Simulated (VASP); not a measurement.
# TiI2 (Fm-3m) in VASP: a series of runs

Runs on TiI2. Level: PBE. Tasks: single point, relaxation of cell and atoms.

Everything below comes from runs of VASP 6.6.1. Logs are shortened: lines on timing, memory, paths and dates and some standing lists are left out, and cuts for length are marked.

### 1 The cell of the first run

Symmetry: Fm-3m, No. 225, cubic system. Conventional cell: a = 7.232 Å, b = 7.232 Å, c = 7.232 Å, α = 90.00°, β = 90.00°, γ = 90.00°. Within 4.1 Å of Ti (site symmetry m-3m) lie 8 I at 3.13 Å. I (site symmetry -43m) has 4 Ti at 3.13 Å and 6 I at 3.62 Å within 4.1 Å.

The cell was generated, and may not be a known phase.

### 2 Single point, PBE, collinear spin

INCAR

```
ALGO     = Normal         # electronic algorithm
EDIFF    = 1E-7           # SCF threshold, eV
ENCUT    = 520            # plane-wave cutoff, eV
GGA      = PE             # functional
ISIF     = 2              # what is computed and relaxed
ISMEAR   = 0              # smearing method
ISPIN    = 2              # spin polarisation
LASPH    = True           # aspherical terms in the spheres
LCHARG   = False          # write CHGCAR
LMAXMIX  = 4              # l up to which the mixer works
LORBIT   = 11             # projections on sites
LREAL    = False          # projectors in reciprocal space
LWAVE    = False          # write WAVECAR
MAGMOM   = 1.91 0 0       # initial moments
NBANDS   = 24             # bands
NELM     = 150            # most SCF steps
PREC     = Accurate       # precision mode
SIGMA    = 0.02           # smearing width, eV
```

KPOINTS

```
k-points
0
Gamma
  8 8 8
```

POSCAR

```
TiI2
1.0
    0.0000000000      3.6159001920      3.6159001920
    3.6159001920      0.0000000000      3.6159001920
    3.6159001920      3.6159001920      0.0000000000
Ti I
1 2
Direct
    0.0000000000      0.0000000000      0.0000000000
    0.2500000000      0.2500000000      0.2500000000
    0.7500000000      0.7500000000      0.7500000000
```

Potentials or basis: VASP PAW PBE potentials, release 64 (Ti_sv, I).

Run with:

```sh
> cat potpaw_PBE.64/Ti_sv/POTCAR potpaw_PBE.64/I/POTCAR > POTCAR
> mpirun -np 1 vasp_std > vasp.out
```

OUTCAR:

```text
EDIFF = 1E-7
   ENCUT = 520
   GGA = PE
   ISIF = 2
   ISMEAR = 0
   ISPIN = 2
   LASPH = True
   LORBIT = 11
   LREAL = False
   NELM = 150
   PREC = Accurate

 ion  position               nearest neighbor table
   1  0.000  0.000  0.000-   3 3.13   3 3.13   3 3.13   2 3.13   3 3.13   2 3.13   2 3.13   2 3.13

   2  0.250  0.250  0.250-   1 3.13   1 3.13   1 3.13   1 3.13
   3  0.750  0.750  0.750-   1 3.13   1 3.13   1 3.13   1 3.13

  LATTYP: Found a face centered cubic cell.
 ALAT       =     7.2318003840

  Lattice vectors:

 A1 = (   0.0000000000,   3.6159001920,   3.6159001920)
 A2 = (   3.6159001920,   0.0000000000,   3.6159001920)
 A3 = (   3.6159001920,   3.6159001920,   0.0000000000)

Analysis of symmetry for initial positions (statically):
=====================================================================
 Subroutine PRICEL returns:
 Original cell was already a primitive cell.

 Routine SETGRP: Setting up the symmetry group for a
 face centered cubic supercell.

 Subroutine GETGRP returns: Found 48 space group operations
 (whereof 48 operations were pure point group operations)
 out of a pool of 48 trial point group operations.

The static configuration has the point symmetry O_h .

Analysis of symmetry for dynamics (positions and initial velocities):
=====================================================================
 Subroutine PRICEL returns:
 Original cell was already a primitive cell.

 Routine SETGRP: Setting up the symmetry group for a
 face centered cubic supercell.

 Subroutine GETGRP returns: Found 48 space group operations
 (whereof 48 operations were pure point group operations)
 out of a pool of 48 trial point group operations.

The dynamic configuration has the point symmetry O_h .

Analysis of structural, dynamic, and magnetic symmetry:
=====================================================================
 Subroutine PRICEL returns:
 Original cell was already a primitive cell.

 Routine SETGRP: Setting up the symmetry group for a
 face centered cubic supercell.

 Subroutine GETGRP returns: Found 48 space group operations
 (whereof 48 operations were pure point group operations)
 out of a pool of 48 trial point group operations.

The overall configuration has the point symmetry O_h .

 Subroutine INISYM returns: Found 48 space group operations
 (whereof 48 operations are pure point group operations),
 and found     1 'primitive' translations

----------------------------------------------------------------------------------------

                                     Primitive cell

  volume of cell :      94.5539

  direct lattice vectors                    reciprocal lattice vectors
     0.000000000  3.615900192  3.615900192    -0.138278153  0.138278153  0.138278153
     3.615900192  0.000000000  3.615900192     0.138278153 -0.138278153  0.138278153
     3.615900192  3.615900192  0.000000000     0.138278153  0.138278153 -0.138278153

  length of vectors
     5.113655092  5.113655092  5.113655092     0.239504787  0.239504787  0.239504787

  position of ions in fractional coordinates (direct lattice)
     0.000000000  0.000000000  0.000000000
     0.250000000  0.250000000  0.250000000
     0.750000000  0.750000000  0.750000000

  ion indices of the primitive-cell ions
   primitive index   ion index
                 1           1
                 2           2
                 3           3

----------------------------------------------------------------------------------------

 KPOINTS: k-points

Automatic generation of k-mesh.
 Grid dimensions read from file:
 generate k-points for:    8    8    8

 Generating k-lattice:

  Cartesian coordinates                     Fractional coordinates (reciprocal lattice)
    -0.017284769  0.017284769  0.017284769     0.125000000  0.000000000  0.000000000
     0.017284769 -0.017284769  0.017284769     0.000000000  0.125000000  0.000000000
     0.017284769  0.017284769 -0.017284769     0.000000000  0.000000000  0.125000000

  Length of vectors
     0.029938098  0.029938098  0.029938098

  Shift w.r.t. Gamma in fractional coordinates (k-lattice)
     0.000000000  0.000000000  0.000000000

 Subroutine IBZKPT returns following result:
 ===========================================

 Found     29 irreducible k-points:

 Following reciprocal coordinates:
            Coordinates               Weight
  0.000000  0.000000  0.000000      1.000000
  0.125000  0.000000  0.000000      8.000000
  0.250000  0.000000  0.000000      8.000000
  0.375000  0.000000  0.000000      8.000000
  0.500000  0.000000  0.000000      4.000000
  0.125000  0.125000  0.000000      6.000000
[... 16 lines left out ...]
  0.500000  0.250000  0.125000     48.000000
 -0.375000  0.250000  0.125000     24.000000
 [... further k-points ...]
   k-points           NKPTS =     29   k-points in BZ     NKDIM =     29   number of bands    NBANDS=     24
   number of dos      NEDOS =    301   number of ions     NIONS =      3
   total plane-waves  NPLWV =  64000
   dimension x,y,z NGX =    40 NGY =   40 NGZ =   40
   dimension x,y,z NGXF=    80 NGYF=   80 NGZF=   80
   ions per type =               1   2
   NGX,Y,Z   is equivalent  to a cutoff of  13.00, 13.00, 13.00 a.u.
   NGXF,Y,Z  is equivalent  to a cutoff of  26.01, 26.01, 26.01 a.u.
 SYSTEM =  unknown system
   PREC   = accura    normal or accurate (medium, high low for compatibility)
   ISTART =      0    job   : 0-new  1-cont  2-samecut
   ICHARG =      2    charge: 1-file 2-atom 10-const
   ISPIN  =      2    spin polarized calculation?
   LNONCOLLINEAR =      F non collinear calculations
   LSORBIT =      F    spin-orbit coupling
   LASPH  =      T    aspherical Exc in radial PAW
   ENCUT  =  520.0 eV  38.22 Ry    6.18 a.u.   9.51  9.51  9.51*2*pi/ulx,y,z
   NELM   =    150;   NELMIN=  2; NELMDL= -5     # of ELM steps
   EDIFF  = 0.1E-06   stopping-criterion for ELM
   LREAL  =      F    real-space projection
   EDIFFG = 0.1E-05   stopping-criterion for IOM
   NSW    =      0    number of steps for IOM
   IBRION =     -1    ionic relax: 0-MD 1-quasi-New 2-CG
   NFREE  =      0    steps in history (QN), initial steepest desc. (CG)
   ISIF   =      2    stress and relaxation
   ISYM   =      2    0-nonsym 1-usesym 2-fastsym
   POTIM  = 0.5000    time-step for ionic-motion
   TEBEG  =    0.0;   TEEND  =   0.0 temperature during run
   PSTRESS=    0.0 pullay stress
   NELECT =      26.0000    total number of electrons
   NUPDOWN=      -1.0000    fix difference up-down
   EMIN   =  10.00;   EMAX   =-10.00  energy-range for DOS
   EFERMI =   0.00;   METHOD = LEGACY
   ISMEAR =     0;   SIGMA  =   0.02  broadening in eV -4-tet -1-fermi 0-gaus
   EFERMI_NEDOS =   21; number of points for ismear=-14 and -15
   IALGO  =     38    algorithm
   IMIX   =      4    mixing-type and parameters
     AMIX     =   0.40;   BMIX     =  1.00
     AMIX_MAG =   1.60;   BMIX_MAG =  1.00
  volume/ion in A,a.u.               =      31.52       212.69
  Fermi-wavevector in a.u.,A,eV,Ry     =   1.064567  2.011739 15.419511  1.133302
  Thomas-Fermi vector in A             =   2.200089
   LORBIT       =     11    0 simple, 1 ext, 2 COOP (PROOUT), +10 PAW based schemes
   GGA     = PE    functional components
   LHFCALC =     F    Hartree Fock is set to
   AEXX    =    0.0000 exact exchange contribution
   IVDW    =     0    specifies the selected vdW correction
   LEPSILON=     F    determine dielectric tensor
   LRPA    =     F    only Hartree local field effects (RPA)
 spin polarized calculation
 Gauss-broadening in eV      SIGMA  =   0.02
  energy-cutoff  :      520.00
  volume of cell :       94.55
 maximum number of plane-waves:      2637
 NGX is ok and might be reduce to    40
   NGX = 19   NGY = 19   NGZ = 19

 number of electron      26.0000000 magnetization       1.9999877

 Free energy of the ion-electron system (eV)
  ---------------------------------------------------
  ext. energy  EPLUGINS =         0.00000000
  ---------------------------------------------------
  free energy    TOTEN  =       -11.90511056 eV

  energy without entropy =      -11.90511056  energy(sigma->0) =      -11.90511056

 E-fermi :   5.8665     XC(G=0):  -9.0168

 val. band max:        5.7436720995   @ k =  -0.2500   0.2500   0.0000
 cond. band min:       6.5854413882   @ k =   0.5000   0.0000   0.0000
 fundamental gap:      0.8417692887
 Fermi energy:         5.8665069557

 spin component 1

 k-point     1 :       0.0000    0.0000    0.0000
  band No.  band energies     occupation
      1     -51.8514      1.00000
      2     -28.1471      1.00000
      3     -28.1471      1.00000
      4     -28.1470      1.00000
      5      -8.4563      1.00000
      6      -6.4355      1.00000
[... 16 lines left out ...]
     23      11.6443      0.00000
     24      12.4495      0.00000

 k-point     2 :       0.1250    0.0000    0.0000
  band No.  band energies     occupation
      1     -51.8514      1.00000
      2     -28.1473      1.00000
      3     -28.1471      1.00000
      4     -28.1471      1.00000
      5      -8.3848      1.00000
      6      -6.5265      1.00000
[... 16 lines left out ...]
     23      11.8756      0.00000
     24      12.9504      0.00000
[... 565 lines left out ...]
     23      13.3568      0.00000
     24      14.3100      0.00000

 k-point    24 :      -0.3750    0.2500    0.1250
  band No.  band energies     occupation
      1     -51.8514      1.00000
      2     -28.1485      1.00000
      3     -28.1477      1.00000
      4     -28.1474      1.00000
      5      -7.4821      1.00000
      6      -7.4504      1.00000
[... 16 lines left out ...]
     23      13.7980      0.00000
     24      14.2296      0.00000

 [... further k-points ...]

 spin component 2

 k-point     1 :       0.0000    0.0000    0.0000
  band No.  band energies     occupation
      1     -50.3277      1.00000
      2     -26.6209      1.00000
      3     -26.6209      1.00000
      4     -26.6209      1.00000
      5      -8.4665      1.00000
      6      -6.4975      1.00000
[... 16 lines left out ...]
     23      12.2687      0.00000
     24      12.7319      0.00000

 k-point     2 :       0.1250    0.0000    0.0000
  band No.  band energies     occupation
      1     -50.3277      1.00000
      2     -26.6212      1.00000
      3     -26.6209      1.00000
      4     -26.6209      1.00000
      5      -8.3971      1.00000
      6      -6.5865      1.00000
[... 16 lines left out ...]
     23      12.4335      0.00000
     24      13.2603      0.00000
[... 565 lines left out ...]
     23      13.5717      0.00000
     24      14.5882      0.00000

 k-point    24 :      -0.3750    0.2500    0.1250
  band No.  band energies     occupation
      1     -50.3276      1.00000
      2     -26.6226      1.00000
      3     -26.6217      1.00000
      4     -26.6213      1.00000
      5      -7.5205      1.00000
      6      -7.4926      1.00000
[... 16 lines left out ...]
     23      13.9909      0.00000
     24      14.5046      0.00000

 [... further k-points ...]

------------------------ aborting loop because EDIFF is reached ----------------------------------------

  FORCE on cell =-STRESS in cart. coord.  units (eV):
  Direction    XX          YY          ZZ          XY          YZ          ZX
  --------------------------------------------------------------------------------------
  -------------------------------------------------------------------------------------
  Total        0.0041133      0.0041133      0.0041133     -0.0000000     -0.0000000     -0.0000000
  in kB        0.0696985      0.0696985      0.0696985     -0.0000000     -0.0000000     -0.0000000
  external PRESSURE =       0.0696985 kB  Pullay stress =       0.0000000 kB

 VOLUME and BASIS-vectors are now :
 -----------------------------------------------------------------------------
  energy-cutoff  :      520.00
  volume of cell :       94.55
      direct lattice vectors                 reciprocal lattice vectors
     0.000000000  3.615900192  3.615900192    -0.138278153  0.138278153  0.138278153
     3.615900192  0.000000000  3.615900192     0.138278153 -0.138278153  0.138278153
     3.615900192  3.615900192  0.000000000     0.138278153  0.138278153 -0.138278153

 POSITION                                       TOTAL-FORCE (eV/Angst)
 -----------------------------------------------------------------------------------
      0.00000      0.00000      0.00000         0.000000      0.000000      0.000000
      1.80795      1.80795      1.80795        -0.000000     -0.000000     -0.000000
      5.42385      5.42385      5.42385        -0.000000      0.000000      0.000000
 -----------------------------------------------------------------------------------
    total drift:                               -0.000000      0.000000      0.000000

  FREE ENERGIE OF THE ION-ELECTRON SYSTEM (eV)
  ---------------------------------------------------
  free  energy   TOTEN  =       -11.9051105646 eV

  energy  without entropy=      -11.9051105646  energy(sigma->0) =      -11.90511056

 total charge

# of ion       s       p       d       tot
------------------------------------------
    1        2.094   6.009   1.962  10.064
    2        1.514   2.776   0.028   4.319
    3        1.514   2.776   0.028   4.319
--------------------------------------------------
tot          5.122  11.561   2.018  18.702

 magnetization (x)

# of ion       s       p       d       tot
------------------------------------------
    1        0.023   0.014   1.572   1.610
    2       -0.003  -0.066   0.010  -0.059
    3       -0.003  -0.066   0.010  -0.059
--------------------------------------------------
tot          0.018  -0.118   1.592   1.492
```

Wall time 97 s (1 thread of AMD EPYC 9R45 (Zen 5), shared host); peak memory 0.31 GiB.

Results:

```
Free energy                                           : -11.9051 eV
Pressure                                              : 0.0 GPa
Band gap on the k mesh                                : 0.84 eV (least direct gap 0.93 eV)
Net moment                                            : 2.00 μB per cell
Site moments                                          : Ti +1.61; I -0.06 μB
Valence electrons inside the program's atomic spheres : Ti 10.06; I 4.32
```

Caveat: spin-orbit coupling is left out, which moves the levels of the heavy elements. A k mesh can miss the band edges.

### 3 Relaxation of cell and atoms, PBE, collinear spin

This run uses another cell than the first one, of 31.07 Å³/atom.

INCAR

```
SYSTEM = TiI2
ALGO = Normal ; EDIFF = 1E-7
EDIFFG = -0.01 ; ENCUT = 600
GGA = PE ; IBRION = 2
ISIF = 3 ; ISMEAR = 0
ISPIN = 2 ; LASPH = .TRUE.
LCHARG = .FALSE. ; LMAXMIX = 4
LORBIT = 11 ; LREAL = .FALSE.
LWAVE = .FALSE. ; MAGMOM = 1.91 0 0
NELM = 150 ; NSW = 100
PREC = Accurate ; SIGMA = 0.02
```

KPOINTS

```
k-points
0
G
  8 8 8
  0 0 0
```

POSCAR

```
TiI2
1.0
    0.0000000000      3.5988127200      3.5988127200
    3.5988127200      0.0000000000      3.5988127200
    3.5988127200      3.5988127200      0.0000000000
Ti I
1 2
Direct
    0.0000000000      0.0000000000      0.0000000000
    0.2500000000      0.2500000000      0.2500000000
    0.7500000000      0.7500000000      0.7500000000
```

Potentials or basis: VASP PAW PBE potentials, release 64 (Ti_sv, I).

Run with:

```sh
> cat potpaw_PBE.64/Ti_sv/POTCAR potpaw_PBE.64/I/POTCAR > POTCAR
> mpirun -np 1 vasp_std > vasp.out
```

It took 2.6 min on 1 thread of AMD EPYC 9R45 (Zen 5), shared host; peak memory 0.34 GiB.

It converged, with:

| Item | Value |
| --- | --- |
| Free energy | -11.9052 eV |
| Relaxed volume | 31.52 Å³/atom |
| Relaxed cell | a = 5.114 Å, b = 5.114 Å, c = 5.114 Å, α = 60.00°, β = 60.00°, γ = 60.00° |
| Space group after relaxing (to 0.1 Å) | Fm-3m (No. 225) |
| Energy gained by relaxing | 0.7 meV/atom |
| Ionic steps | 2 |
| Pressure after relaxing | 0.0 GPa |
| Band gap on the k mesh | 0.84 eV (least direct gap 0.93 eV) |
| Net moment | 2.00 μB per cell |
| Site moments | Ti +1.61; I -0.06 μB |
| Valence electrons inside the program's atomic spheres | Ti 10.06; I 4.32 |

The path:
| step | energy change (eV) | largest force (eV/Å) | pressure (GPa) | volume (Å³) |
| --- | --- | --- | --- | --- |
| 1 | 0.0000 | 0.0000 | 0.51 | 93.22 |
| 2 | -0.0021 | 0.0000 | 0.00 | 94.57 |

Final structure:
```
CELL_PARAMETERS angstrom
0.00000 3.61613 3.61613
3.61613 0.00000 3.61613
3.61613 3.61613 0.00000
ATOMIC_POSITIONS crystal
Ti 0.00000 0.00000 0.00000
I 0.25000 0.25000 0.25000
I 0.75000 0.75000 0.75000
```

Levels at points of the mesh, in eV from the valence-band top:
Spin up:
| k point | band 12 | band 13 | band 14 | band 15 | band 16 | band 17 |
| --- | --- | --- | --- | --- | --- | --- |
| (0.00, 0.00, 0.00) | -1.75 | -0.36 | -0.36 | 1.83 | 1.83 | 1.83 |
| (0.50, 0.00, 0.00) | -3.40 | -0.11 | -0.11 | 0.84 | 1.63 | 1.63 |
| (0.50, 0.50, 0.00) | -0.56 | -0.53 | -0.07 | 0.87 | 1.55 | 1.55 |
Spin down:
```csv
k point,band 10,band 11,band 12,band 13,band 14,band 15
"(0.00, 0.00, 0.00)",-1.75,-1.75,-1.75,1.59,1.59,2.64
"(0.50, 0.00, 0.00)",-3.43,-3.35,-3.35,1.64,1.64,1.70
"(0.50, 0.50, 0.00)",-1.64,-1.64,-0.62,0.93,1.73,2.18
```

Caveat: spin-orbit coupling is left out, which moves the levels of the heavy elements.

### 4 Single point, PBE, collinear spin

This run uses another cell than the first one, of 31.07 Å³/atom.

INCAR

```
SYSTEM = TiI2
ALGO = Normal ; EDIFF = 1E-6
ENCUT = 520 ; GGA = PE
ISIF = 2 ; ISMEAR = 0
ISPIN = 2 ; LASPH = .TRUE.
LCHARG = .FALSE. ; LMAXMIX = 4
LORBIT = 11 ; LREAL = .FALSE.
LWAVE = .FALSE. ; MAGMOM = 1 0 0
NBANDS = 24 ; NELM = 150
PREC = Accurate ; SIGMA = 0.1
```

KPOINTS

```
k-points
0
G
  4 4 4
  0 0 0
```

POSCAR is that of step 3.

Run with:

```sh
> cat potpaw_PBE.64/Ti_sv/POTCAR potpaw_PBE.64/I/POTCAR > POTCAR
> mpirun -np 1 vasp_std > vasp.out
```

Run time: 31 s. Hardware: 1 thread of AMD EPYC 9R45 (Zen 5), shared host; peak memory 0.26 GiB.

The run converged. Its results:

| Property | Result |
| --- | --- |
| Free energy | -11.8975 eV |
| Pressure | 0.6 GPa |
| Band gap on the k mesh | 0.85 eV (least direct gap 0.95 eV) |
| Net moment | 2.00 μB per cell |
| Site moments | Ti +1.60; I -0.06 μB |
| Valence electrons inside the program's atomic spheres | Ti 10.07; I 4.32 |

Levels at points of the mesh, in eV from the valence-band top:
Spin up:
```csv
k point,band 11,band 12,band 13,band 14,band 15,band 16,band 17,band 18
"(0.00, 0.00, 0.00)",-1.76,-1.76,-0.37,-0.37,1.86,1.86,1.86,1.95
"(0.50, 0.00, 0.00)",-3.44,-3.44,-0.11,-0.11,0.85,1.66,1.66,4.11
"(0.50, 0.50, 0.00)",-1.80,-0.55,-0.54,-0.07,0.88,1.58,1.58,2.44
```
Spin down:
```csv
k point,band 9,band 10,band 11,band 12,band 13,band 14,band 15,band 16
"(0.00, 0.00, 0.00)",-4.47,-1.75,-1.75,-1.75,1.56,1.56,2.67,2.67
"(0.50, 0.00, 0.00)",-3.68,-3.46,-3.39,-3.39,1.62,1.62,1.71,2.86
"(0.50, 0.50, 0.00)",-4.86,-1.65,-1.65,-0.60,0.89,1.74,2.17,2.25
```

Caveat: spin-orbit coupling is left out, which moves the levels of the heavy elements.

### 5 The runs side by side

```csv
task,cell,k mesh,cutoff (eV),smearing,gap on the mesh (eV),pressure (GPa),moment (μB)
single point,"a = 5.114 Å, angles 60.0°, 3 atoms",8 × 8 × 8,520,gaussian 0.02 eV,0.84,0.0,2.00
relaxation of cell and atoms,"relaxed from a = 5.089 Å, angles 60.0°, 3 atoms",8 × 8 × 8,600,gaussian 0.02 eV,0.84,0.0,2.00
single point,"a = 5.089 Å, angles 60.0°, 3 atoms",4 × 4 × 4,520,gaussian 0.1 eV,0.85,0.6,2.00
```

Alike in all rows: level PBE; potentials or basis VASP PAW PBE potentials, release 64 (Ti_sv, I); spin collinear.

Caveats: spin-orbit coupling is left out, which moves the levels of the heavy elements.

Total energies depend on the potentials used, so only differences within one code and one set of settings carry meaning.
